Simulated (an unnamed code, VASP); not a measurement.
# Cross-check of Al (Al wire along [110], 37 atoms a period) between VASP and the unnamed code, part 2 of 2

Aim: how closely do two programs agree when they are given the same cell, functional and k mesh? Of the first pair: The structure shown is the start of the unnamed-code relaxation below; VASP solves that cell, so the two are compared at the walk's first step.

VASP 6.6.1 and the unnamed code.

So far. Step 4 (Comparison): The forces differ by 0.4 meV/Å r.m.s., which is 0.4 % of the r.m.s. force of 0.099 eV/Å (both taken over all components). Step 5 (unnamed code: relaxation, PBE): This is the run of step 2 again, met here at its other cell.

### 6. VASP: single point, PBE, cell relaxed in part, pair 2

Level of this step: PBE; plane waves and PAW (Al) (VASP).

The same cell, functional, mesh and smearing now go to VASP, with its own data sets.

INCAR

```
SYSTEM = Al
PREC = Accurate
ENCUT = 500
EDIFF = 1E-06
NELM = 120
ISMEAR = -1
SIGMA = 0.05
LREAL = Auto
ALGO = Normal
GGA = PE
NBANDS = 84
LORBIT = 11
LWAVE = .FALSE.
LCHARG = .FALSE.
ISIF = 2
LASPH = .TRUE.
GGA_COMPAT = .FALSE.
KPAR = 4
```

POSCAR

```
Al
1.0
   22.9600000000      0.0000000000      0.0000000000
    0.0000000000     21.0840000000      0.0000000000
    0.0000000000      0.0000000000      2.7907469490
Al
37
Direct
    0.1510756351      0.4999894939      0.0000000000
    0.3240503567      0.3660910967      0.0000000000
    0.3211047036      0.2329343634      0.0000000000
    0.3203999843      0.4999894939      0.0000000000
    0.5000000000      0.3628624106      0.0000000000
    0.5000000000      0.2250538406      0.0000000000
    0.5000000000      0.4999894939      0.0000000000
    0.6759496433      0.3660910967      0.0000000000
    0.6788952964      0.2329343634      0.0000000000
    0.6796000157      0.4999894939      0.0000000000
    0.8489243649      0.4999894939      0.0000000000
    0.2343640991      0.2976525255      0.5000000000
    0.2327261973      0.4284443907      0.5000000000
    0.2327261973      0.5715345971      0.5000000000
    0.2343640991      0.7023264623      0.5000000000
    0.4085114533      0.1664546791      0.5000000000
    0.4126904315      0.2982688165      0.5000000000
    0.4108561336      0.4331585785      0.5000000000
    0.4108561336      0.5668204093      0.5000000000
    0.4126904315      0.7017101713      0.5000000000
    0.4085114533      0.8335243087      0.5000000000
    0.5914885467      0.1664546791      0.5000000000
    0.5873095685      0.2982688165      0.5000000000
    0.5891438664      0.4331585785      0.5000000000
    0.5891438664      0.5668204093      0.5000000000
    0.5873095685      0.7017101713      0.5000000000
    0.5914885467      0.8335243087      0.5000000000
    0.7656359009      0.2976525255      0.5000000000
    0.7672738027      0.4284443907      0.5000000000
    0.7672738027      0.5715345971      0.5000000000
    0.7656359009      0.7023264623      0.5000000000
    0.3240503567      0.6338878911      0.0000000000
    0.3211047036      0.7670446244      0.0000000000
    0.5000000000      0.6371165772      0.0000000000
    0.5000000000      0.7749251471      0.0000000000
    0.6759496433      0.6338878911      0.0000000000
    0.6788952964      0.7670446244      0.0000000000
```

KPOINTS

```
Automatic mesh
0
Gamma
1 1 29
0 0 0
```

The projector-augmented-wave data sets are Al (PBE family, release 64).

Launch:

```console
> mpirun -np 4 vasp_std
```

The program printed:

```text
[... set-up lines as in an earlier step ...]
 entering main loop
       N       E                     dE             d eps       ncg     rms          rms(c)
DAV:   1     0.328336977026E+03    0.32834E+03   -0.33956E+04  2568   0.934E+02
DAV:   2    -0.107009989064E+03   -0.43535E+03   -0.40753E+03  3164   0.159E+02
DAV:   3    -0.135761376139E+03   -0.28751E+02   -0.27551E+02  3400   0.373E+01
DAV:   4    -0.136948615847E+03   -0.11872E+01   -0.11790E+01  3984   0.851E+00
[...]
DAV:  23    -0.129730934395E+03   -0.13157E-04   -0.11890E-06  2040   0.149E-03    0.425E-04
DAV:  24    -0.129730936509E+03   -0.21136E-05   -0.17411E-07  1888   0.875E-04    0.243E-04
DAV:  25    -0.129730936684E+03   -0.17549E-06   -0.32157E-08  1704   0.538E-04
   1 F= -.12973094E+03 E0= -.12966691E+03  d E =-.128046E+00
```

Hardware: 4 MPI ranks of Intel Xeon 6975P-C (Granite Rapids), shared host.

From OUTCAR (step 6):

```text
  Total       -0.0116461     -0.6134697     -0.3741042      0.0000000      0.0000000      0.0000000
  in kB       -0.0138117     -0.7275425     -0.4436677      0.0000000      0.0000000      0.0000000
  external PRESSURE =      -0.3950073 kB  Pullay stress =       0.0000000 kB

 POSITION                                       TOTAL-FORCE (eV/Angst)
 -----------------------------------------------------------------------------------
      3.46870     10.54178      0.00000        -0.012614      0.000000     -0.000000
      7.44020      7.71866      0.00000         0.018729     -0.002503      0.000000
      7.37256      4.91119      0.00000         0.010461      0.001270     -0.000000
      7.35638     10.54178      0.00000        -0.021040      0.000000     -0.000000
     11.48000      7.65059      0.00000        -0.000000      0.002418     -0.000000
     11.48000      4.74504      0.00000        -0.000000     -0.014587     -0.000000
     11.48000     10.54178      0.00000        -0.000000      0.000000     -0.000000
     15.51980      7.71866      0.00000        -0.018729     -0.002503      0.000000
     15.58744      4.91119      0.00000        -0.010461      0.001270     -0.000000
     15.60362     10.54178      0.00000         0.021040      0.000000     -0.000000
     19.49130     10.54178      0.00000         0.012614      0.000000     -0.000000
      5.38100      6.27571      1.39537        -0.002985      0.016544     -0.000000
      5.34339      9.03332      1.39537         0.005114     -0.013221      0.000000
      5.34339     12.05024      1.39537         0.005114      0.013221     -0.000000
[...]
-----------------------------------------------------------------------------------
    total drift:                                0.000000      0.000000     -0.000000

  FREE ENERGIE OF THE ION-ELECTRON SYSTEM (eV)
  ---------------------------------------------------
  free  energy   TOTEN  =      -129.7309366843 eV

  energy  without entropy=     -129.6028904975  energy(sigma->0) =     -129.66691359

[... 1 part as in an earlier step ...]

[... 2 further parts left out ...]
[key lines of the parts left out:]
E-fermi :   1.4656
```

### 7. Differences

What differs besides the data sets and the points named for the pairs above, as far as they apply: the cutoff is 420 eV in the unnamed code and 500 eV in VASP (PREC = Accurate, projectors in real space); the unnamed code's pressure holds a Pulay correction, VASP's none. Total energies have different zeros and are not compared.

Compared:

| quantity | unnamed code | VASP | difference |
| --- | --- | --- | --- |
| pressure (GPa) | -0.03 | -0.04 | +0.01 |

The largest component of a force difference here is 7 meV/Å.

### 8. What came out

```json
{"r.m.s. force difference (single point, PBE, start cell, pair 1)": "0.44 meV/Å", "difference in pressure (single point, PBE, cell relaxed in part, pair 2)": "0.0084 GPa"}
```

In words: The r.m.s. force difference is 0.44 meV/Å (single point, PBE, start cell, pair 1), within the 12 meV/Å picked in this series as the mark of a large difference. How closely two codes agree says nothing of how well the functional describes the real material.

[Lines on the potential files, build, host, timing and source positions are cut from VASP's logs without a mark.]

[Logs are printed without paths, hosts, clocks, repeated set-up lines and the standing remarks that a program may print on its own settings, such as how far it seeks lower states.]

[Hosts, paths, dates, database ids (printed as entryN), source tags and the programs' standing remarks are cut or masked in the printed files.]

[VASP runs that did not converge can be left out without a line of their own.]
